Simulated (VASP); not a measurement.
# TiICl in VASP: further runs

The runs below take TiICl through single point, with PBE.

All numbers are computed with VASP 6.6.1; they aren't measurements. Logs are shortened: lines on timing, memory, paths and dates and some standing lists are left out, and cuts for length are marked.

## 1. The cell of the first run

The cell holds a slab with vacuum, 3 atoms: a = 3.547 Å, b = 3.547 Å, c = 16.610 Å, α = 90.00°, β = 90.00°, γ = 120.00°.

## 2. Single point, PBE, collinear spin

Contents of INCAR:

```
SYSTEM = TiICl
ALGO = Normal
EDIFF = 1E-7
ENCUT = 520
GGA = PE
ISIF = 2
ISMEAR = -1
ISPIN = 2
LASPH = .TRUE.
LCHARG = .FALSE.
LMAXMIX = 4
LORBIT = 11
LREAL = .FALSE.
LWAVE = .FALSE.
MAGMOM = 1 0 0
NBANDS = 24
NELM = 150
PREC = Accurate
SIGMA = 0.05
```

Contents of KPOINTS:

```
k-points
0
G
  8 8 1
  0 0 0
```

Contents of POSCAR:

```
TiICl
1.0
    3.5471133284      0.0000000000      0.0000000000
   -1.7735566642      3.0718902525      0.0000000000
    0.0000000000      0.0000000000     16.6100000000
Ti Cl I
1 1 1
Direct
    0.0000000000      0.0000000000      0.5073828149
    0.3333333333      0.6666666667      0.5979849035
    0.3333333333      0.6666666667      0.3946322816
```

Potentials or basis: VASP PAW PBE potentials, release 64 (Ti_sv, Cl, I).

Started as:

```
cat potpaw_PBE.64/Ti_sv/POTCAR potpaw_PBE.64/Cl/POTCAR potpaw_PBE.64/I/POTCAR > POTCAR
mpirun -np 1 vasp_std > vasp.out
```

OUTCAR:

```text
SYSTEM = TiICl
   EDIFF = 1E-7
   ENCUT = 520
   GGA = PE
   ISIF = 2
   ISMEAR = -1
   ISPIN = 2
   LASPH = .TRUE.
   LORBIT = 11
   LREAL = .FALSE.
   NELM = 150
   PREC = Accurate

 ion  position               nearest neighbor table
   1  0.000  0.000  0.507-   2 2.54   2 2.54   2 2.54   3 2.78   3 2.78   3 2.78
   2  0.333  0.667  0.598-   1 2.54   1 2.54   1 2.54
   3  0.333  0.667  0.395-   1 2.78   1 2.78   1 2.78

  LATTYP: Found a hexagonal cell.
 ALAT       =     3.5471133284
 C/A-ratio  =     4.6826809471

  Lattice vectors:

 A1 = (   3.5471133284,   0.0000000000,   0.0000000000)
 A2 = (  -1.7735566642,   3.0718902525,   0.0000000000)
 A3 = (   0.0000000000,   0.0000000000,  16.6100000000)

Analysis of symmetry for initial positions (statically):
=====================================================================
 Subroutine PRICEL returns:
 Original cell was already a primitive cell.

 Routine SETGRP: Setting up the symmetry group for a
 hexagonal supercell.

 Subroutine GETGRP returns: Found  6 space group operations
 (whereof  6 operations were pure point group operations)
 out of a pool of 24 trial point group operations.

The static configuration has the point symmetry C_3v.

Analysis of symmetry for dynamics (positions and initial velocities):
=====================================================================
 Subroutine PRICEL returns:
 Original cell was already a primitive cell.

 Routine SETGRP: Setting up the symmetry group for a
 hexagonal supercell.

 Subroutine GETGRP returns: Found  6 space group operations
 (whereof  6 operations were pure point group operations)
 out of a pool of 24 trial point group operations.

The dynamic configuration has the point symmetry C_3v.

Analysis of structural, dynamic, and magnetic symmetry:
=====================================================================
 Subroutine PRICEL returns:
 Original cell was already a primitive cell.

 Routine SETGRP: Setting up the symmetry group for a
 hexagonal supercell.

 Subroutine GETGRP returns: Found  6 space group operations
 (whereof  6 operations were pure point group operations)
 out of a pool of 24 trial point group operations.

The overall configuration has the point symmetry C_3v.

 Subroutine INISYM returns: Found  6 space group operations
 (whereof  6 operations are pure point group operations),
 and found     1 'primitive' translations

----------------------------------------------------------------------------------------

                                     Primitive cell

  volume of cell :     180.9883

  direct lattice vectors                    reciprocal lattice vectors
     3.547113328  0.000000000  0.000000000     0.281919383  0.162766232  0.000000000
    -1.773556664  3.071890252  0.000000000     0.000000000  0.325532463  0.000000000
     0.000000000  0.000000000 16.610000000     0.000000000  0.000000000  0.060204696

  length of vectors
     3.547113328  3.547113328 16.610000000     0.325532463  0.325532463  0.060204696

  position of ions in fractional coordinates (direct lattice)
     0.000000000  0.000000000  0.507382815
     0.333333333  0.666666667  0.597984903
     0.333333333  0.666666667  0.394632282

  ion indices of the primitive-cell ions
   primitive index   ion index
                 1           1
                 2           2
                 3           3

----------------------------------------------------------------------------------------

 KPOINTS: k-points

Automatic generation of k-mesh.
 Grid dimensions read from file:
 generate k-points for:    8    8    1

 Generating k-lattice:

  Cartesian coordinates                     Fractional coordinates (reciprocal lattice)
     0.035239923  0.020345779  0.000000000     0.125000000  0.000000000  0.000000000
     0.000000000  0.040691558  0.000000000     0.000000000  0.125000000  0.000000000
     0.000000000  0.000000000  0.060204696     0.000000000  0.000000000  1.000000000

  Length of vectors
     0.040691558  0.040691558  0.060204696

  Shift w.r.t. Gamma in fractional coordinates (k-lattice)
     0.000000000  0.000000000  0.000000000

 Subroutine IBZKPT returns following result:
 ===========================================

 Found     10 irreducible k-points:

 Following reciprocal coordinates:
            Coordinates               Weight
  0.000000  0.000000  0.000000      1.000000
  0.125000  0.000000  0.000000      6.000000
  0.250000  0.000000  0.000000      6.000000
  0.375000 -0.000000  0.000000      6.000000
  0.500000  0.000000  0.000000      3.000000
  0.125000  0.125000  0.000000      6.000000
  0.250000  0.125000  0.000000     12.000000
  0.375000  0.125000  0.000000     12.000000
  0.250000  0.250000  0.000000      6.000000
  0.375000  0.250000  0.000000      6.000000
   k-points           NKPTS =     10   k-points in BZ     NKDIM =     10   number of bands    NBANDS=     24
   number of dos      NEDOS =    301   number of ions     NIONS =      3
   total plane-waves  NPLWV =  98784
   dimension x,y,z NGX =    28 NGY =   28 NGZ =  126
   dimension x,y,z NGXF=    56 NGYF=   56 NGZF=  252
   ions per type =               1   1   1
   NGX,Y,Z   is equivalent  to a cutoff of  13.12, 13.12, 12.61 a.u.
   NGXF,Y,Z  is equivalent  to a cutoff of  26.25, 26.25, 25.22 a.u.
 SYSTEM =  TiICl
   PREC   = accura    normal or accurate (medium, high low for compatibility)
   ISTART =      0    job   : 0-new  1-cont  2-samecut
   ICHARG =      2    charge: 1-file 2-atom 10-const
   ISPIN  =      2    spin polarized calculation?
   LNONCOLLINEAR =      F non collinear calculations
   LSORBIT =      F    spin-orbit coupling
   LASPH  =      T    aspherical Exc in radial PAW
   ENCUT  =  520.0 eV  38.22 Ry    6.18 a.u.   6.60  6.60 30.88*2*pi/ulx,y,z
   NELM   =    150;   NELMIN=  2; NELMDL= -5     # of ELM steps
   EDIFF  = 0.1E-06   stopping-criterion for ELM
   LREAL  =      F    real-space projection
   EDIFFG = 0.1E-05   stopping-criterion for IOM
   NSW    =      0    number of steps for IOM
   IBRION =     -1    ionic relax: 0-MD 1-quasi-New 2-CG
   NFREE  =      0    steps in history (QN), initial steepest desc. (CG)
   ISIF   =      2    stress and relaxation
   ISYM   =      2    0-nonsym 1-usesym 2-fastsym
   POTIM  = 0.5000    time-step for ionic-motion
   TEBEG  =    0.0;   TEEND  =   0.0 temperature during run
   PSTRESS=    0.0 pullay stress
   NELECT =      26.0000    total number of electrons
   NUPDOWN=      -1.0000    fix difference up-down
   EMIN   =  10.00;   EMAX   =-10.00  energy-range for DOS
   EFERMI =   0.00;   METHOD = LEGACY
   ISMEAR =    -1;   SIGMA  =   0.05  broadening in eV -4-tet -1-fermi 0-gaus
   EFERMI_NEDOS =   21; number of points for ismear=-14 and -15
   IALGO  =     38    algorithm
   IMIX   =      4    mixing-type and parameters
     AMIX     =   0.40;   BMIX     =  1.00
     AMIX_MAG =   1.60;   BMIX_MAG =  1.00
  volume/ion in A,a.u.               =      60.33       407.12
  Fermi-wavevector in a.u.,A,eV,Ry     =   0.857398  1.620247 10.002070  0.735131
  Thomas-Fermi vector in A             =   1.974445
   LORBIT       =     11    0 simple, 1 ext, 2 COOP (PROOUT), +10 PAW based schemes
   GGA     = PE    functional components
   LHFCALC =     F    Hartree Fock is set to
   AEXX    =    0.0000 exact exchange contribution
   IVDW    =     0    specifies the selected vdW correction
   LEPSILON=     F    determine dielectric tensor
   LRPA    =     F    only Hartree local field effects (RPA)
 spin polarized calculation
  energy-cutoff  :      520.00
  volume of cell :      180.99
 maximum number of plane-waves:      4925
 NGX is ok and might be reduce to    28
   NGX = 13   NGY = 13   NGZ = 61

 number of electron      25.9999996 magnetization       0.0004614

 number of electron      25.9999996 magnetization      -0.0000028

 Free energy of the ion-electron system (eV)
  ---------------------------------------------------
  ext. energy  EPLUGINS =         0.00000000
  ---------------------------------------------------
  free energy    TOTEN  =       -14.21645038 eV

  energy without entropy =      -14.21641565  energy(sigma->0) =      -14.21643301

 E-fermi :   0.6449     XC(G=0):  -4.4086

 val. band max:        0.2051299321   @ k =   0.0000   0.0000   0.0000
 cond. band min:       1.1127051187   @ k =   0.1250   0.1250   0.0000
 fundamental gap:      0.9075751866
 Fermi energy:         0.6448989981

 spin component 1

 k-point     1 :       0.0000    0.0000    0.0000
  band No.  band energies     occupation
      1     -57.2605      1.00000
      2     -33.6084      1.00000
      3     -33.4768      1.00000
      4     -33.4768      1.00000
      5     -16.7931      1.00000
      6     -14.7741      1.00000
[... 16 lines left out ...]
     23       6.9543      0.00000
     24       8.1277      0.00000
[... 219 lines left out ...]
      1     -57.2528      1.00000
      2     -33.5881      1.00000
      3     -33.5465      1.00000
      4     -33.5205      1.00000
      5     -16.2781      1.00000
      6     -13.3325      1.00000
[... 16 lines left out ...]
     23       8.1903      0.00000
     24       8.3464      0.00000
 Fermi energy:         0.6448989981

 spin component 2

 k-point     1 :       0.0000    0.0000    0.0000
  band No.  band energies     occupation
      1     -57.2605      1.00000
      2     -33.6084      1.00000
      3     -33.4768      1.00000
      4     -33.4768      1.00000
      5     -16.7931      1.00000
      6     -14.7741      1.00000
[... 16 lines left out ...]
     23       6.9543      0.00000
     24       8.1277      0.00000
[... 220 lines left out ...]
      2     -33.5881      1.00000
      3     -33.5465      1.00000
      4     -33.5205      1.00000
      5     -16.2781      1.00000
      6     -13.3325      1.00000
[... 16 lines left out ...]
     23       8.1906      0.00000
     24       8.3465      0.00000

------------------------ aborting loop because EDIFF is reached ----------------------------------------

  FORCE on cell =-STRESS in cart. coord.  units (eV):
  Direction    XX          YY          ZZ          XY          YZ          ZX
  --------------------------------------------------------------------------------------
  -------------------------------------------------------------------------------------
  Total       -0.0078051     -0.0078051     -0.0021125      0.0000000      0.0000000      0.0000000
  in kB       -0.0690939     -0.0690939     -0.0187004      0.0000000      0.0000000      0.0000000
  external PRESSURE =      -0.0522961 kB  Pullay stress =       0.0000000 kB

 VOLUME and BASIS-vectors are now :
 -----------------------------------------------------------------------------
  energy-cutoff  :      520.00
  volume of cell :      180.99
      direct lattice vectors                 reciprocal lattice vectors
     3.547113328  0.000000000  0.000000000     0.281919383  0.162766232  0.000000000
    -1.773556664  3.071890252  0.000000000     0.000000000  0.325532463  0.000000000
     0.000000000  0.000000000 16.610000000     0.000000000  0.000000000  0.060204696

 POSITION                                       TOTAL-FORCE (eV/Angst)
 -----------------------------------------------------------------------------------
      0.00000      0.00000      8.42763         0.000000     -0.000000     -0.009451
     -0.00000      2.04793      9.93253        -0.000000      0.000000      0.011669
     -0.00000      2.04793      6.55484         0.000000      0.000000     -0.002218
 -----------------------------------------------------------------------------------
    total drift:                                0.000000     -0.000000     -0.001197

  FREE ENERGIE OF THE ION-ELECTRON SYSTEM (eV)
  ---------------------------------------------------
  free  energy   TOTEN  =       -14.2164503795 eV

  energy  without entropy=      -14.2164156460  energy(sigma->0) =      -14.21643301

 total charge

# of ion       s       p       d       tot
------------------------------------------
    1        2.121   6.081   1.948  10.150
    2        1.598   3.517   0.000   5.115
    3        1.514   2.800   0.050   4.364
--------------------------------------------------
tot          5.233  12.399   1.997  19.629

 magnetization (x)

# of ion       s       p       d       tot
------------------------------------------
    1        0.000   0.000   0.000   0.000
    2        0.000   0.000   0.000   0.000
    3        0.000  -0.000   0.000  -0.000
--------------------------------------------------
tot          0.000   0.000   0.000   0.000
```

It took 3.6 min on 1 thread of AMD EPYC 7R43 (Zen 3), shared host; peak memory 0.37 GiB.

Results:

```
Free energy                                           : -14.2165 eV
Largest force                                         : 0.012 eV/Å
Band gap on the k mesh                                : 0.91 eV (least direct gap 1.06 eV)
Net moment                                            : 0.00 μB per cell
Valence electrons inside the program's atomic spheres : Ti 10.15; Cl 5.12; I 4.36
```

Forces in eV/Å, atoms in the order of the input:
```
Ti   0.000  0.000 -0.009
Cl   0.000  0.000  0.012
I    0.000  0.000 -0.002
```

Caveat: there is no dipole correction, which matters where the two faces differ; spin-orbit coupling is left out, which moves the levels of the heavy elements.

## 3. Single point, PBE, collinear spin

Contents of INCAR:

```
SYSTEM = TiICl
PREC     = Accurate       ! precision mode
ENCUT    = 520            ! plane-wave cutoff, eV
EDIFF    = 1E-6           ! SCF threshold, eV
ISMEAR   = -1             ! smearing method
SIGMA    = 0.05           ! smearing width, eV
LREAL    = .FALSE.        ! projectors in reciprocal space
LASPH    = .TRUE.         ! aspherical terms in the spheres
NELM     = 150            ! most SCF steps
ALGO     = Normal         ! electronic algorithm
ISIF     = 2              ! what is computed and relaxed
LWAVE    = .FALSE.        ! write WAVECAR
LCHARG   = .FALSE.        ! write CHGCAR
ISPIN    = 2              ! spin polarisation
MAGMOM   = 1 0 0          ! initial moments
LORBIT   = 11             ! projections on sites
LMAXMIX  = 4              ! l up to which the mixer works
GGA      = PE             ! functional
NBANDS   = 24             ! bands
```

Contents of KPOINTS:

```
regular mesh
0
G
  8 8 1
  0 0 0
```

Contents of POSCAR:

```
TiICl
1.0
    3.5481469719      0.0000000000      0.0000000000
   -1.7740734859      3.0727854140      0.0000000000
    0.0000000000      0.0000000000     16.6100000000
Ti Cl I
1 1 1
Direct
    0.0000000000      0.0000000000      0.5074063789
    0.3333333333      0.6666666667      0.5980483338
    0.3333333333      0.6666666667      0.3945452873
```

Potentials or basis: VASP PAW PBE potentials, release 64 (Ti_sv, Cl, I).

Started as:

```
cat potpaw_PBE.64/Ti_sv/POTCAR potpaw_PBE.64/Cl/POTCAR potpaw_PBE.64/I/POTCAR > POTCAR
mpirun -np 1 vasp_std > vasp.out
```

Run time: 3.7 min. Hardware: 1 thread of AMD EPYC 7R43 (Zen 3), shared host; peak memory 0.36 GiB.

It converged, with:

- Free energy: -14.2165 eV
- Largest force: 0.017 eV/Å
- Band gap on the k mesh: 0.91 eV (least direct gap 1.06 eV)
- Net moment: 0.00 μB per cell
- Valence electrons inside the program's atomic spheres: Ti 10.15; Cl 5.12; I 4.36

Forces in eV/Å, atoms in the order of the input:
```
Ti   0.000  0.000 -0.017
Cl   0.000  0.000  0.002
I    0.000  0.000  0.015
```

Levels at points of the mesh, in eV from the valence-band top:
Spin up:
```csv
k point,band 9,band 10,band 11,band 12,band 13,band 14,band 15,band 16,band 17,band 18
"(0.00, 0.00, 0.00)",-4.22,-4.09,-1.78,-1.78,0.00,1.09,1.09,1.35,1.35,2.63
"(0.50, 0.00, 0.00)",-5.41,-4.61,-3.56,-2.86,-0.66,1.37,1.44,1.82,1.98,3.39
```
Spin down:
```tsv
k point	band 11	band 12	band 13	band 14	band 15	band 16
(0.00, 0.00, 0.00)	-1.78	-1.78	0.00	1.09	1.09	1.35
(0.50, 0.00, 0.00)	-3.56	-2.86	-0.66	1.37	1.44	1.82
```

Caveat: there is no dipole correction, which matters where the two faces differ; spin-orbit coupling is left out, which moves the levels of the heavy elements.
